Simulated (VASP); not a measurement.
A convergence study with VASP on ZnS (space group no. 186 when undisturbed): one setting is varied, all else stays as given below, so the limit is that of these other settings. One atom is moved off its site, so that forces are finite.

```yaml
crystal:
  lattice:
    - [1.90045, -3.29168, 0.00000]
    - [1.90045, 3.29168, 0.00000]
    - [0.00000, 0.00000, 6.22870]
  atoms:
    - { symbol: Zn, position: [0.66667, 0.33333, 0.50803] }
    - { symbol: Zn, position: [0.33333, 0.66667, 0.00000] }
    - { symbol: S, position: [0.66667, 0.33333, 0.87500] }
    - { symbol: S, position: [0.33333, 0.66667, 0.37500] }
```

Calculation: PBEsol GGA, VASP's PBE PAW potentials (set 64) (plane waves; VASP). The tightest run used: 300 eV cut-off, 16×16×9 Γ-centred mesh, Fermi-Dirac smearing of 0.020 eV, potentials Zn S.

The settings run are 2×2×1 mesh; 3×3×2 mesh; 4×4×2 mesh; 4×4×3 mesh; 5×5×3 mesh; 6×6×3 mesh; 6×6×4 mesh; 7×7×4 mesh; 9×9×5 mesh; 10×10×5 mesh; 11×11×6 mesh; 12×12×6 mesh; 13×13×7 mesh; 14×14×8 mesh; 16×16×9 mesh. From which on does the energy per atom stay within 0.01 eV/atom of the tightest run?

From 5×5×3 mesh on: it is off by 0.0037 there and by no more than 0.01 in any finer run, while 4×4×3 mesh is off by 0.0136.
| setting | E (eV/atom) | pressure (GPa) | irreducible k-points | difference judged (eV/atom) |
|---|---|---|---|---|
| 2×2×1 mesh | -3.5215 | 0.84 | 2 | 0.2650 |
| 3×3×2 mesh | -3.7268 | -0.42 | 6 | 0.0598 |
| 4×4×2 mesh | -3.7737 | -0.95 | 8 | 0.0128 |
| 4×4×3 mesh | -3.7730 | -0.91 | 9 | 0.0136 |
| 5×5×3 mesh | -3.7828 | -1.03 | 12 | 0.0037 |
| 6×6×3 mesh | -3.7852 | -1.09 | 17 | 0.0014 |
| 6×6×4 mesh | -3.7856 | -1.08 | 24 | 0.0009 |
| 7×7×4 mesh | -3.7862 | -1.10 | 28 | 0.0003 |
| 9×9×5 mesh | -3.7865 | -1.07 | 50 | 0.0000 |
| 10×10×5 mesh | -3.7865 | -1.11 | 58 | 0.0000 |
| 11×11×6 mesh | -3.7865 | -1.10 | 84 | 0.0000 |
| 12×12×6 mesh | -3.7865 | -1.09 | 100 | 0.0000 |
| 13×13×7 mesh | -3.7865 | -1.10 | 126 | 0.0000 |
| 14×14×8 mesh | -3.7865 | -1.09 | 168 | 0.0000 |
| 16×16×9 mesh | -3.7866 | -1.10 | 234 | 0.0000 |

Left out are rungs that failed or repeat a setting and relaxations that didn't move; long series are thinned to 24 rows.

The structure is a typed ZnS crystal (space group no. 186). The cell was not relaxed at this level, it is distorted from the ideal structure.
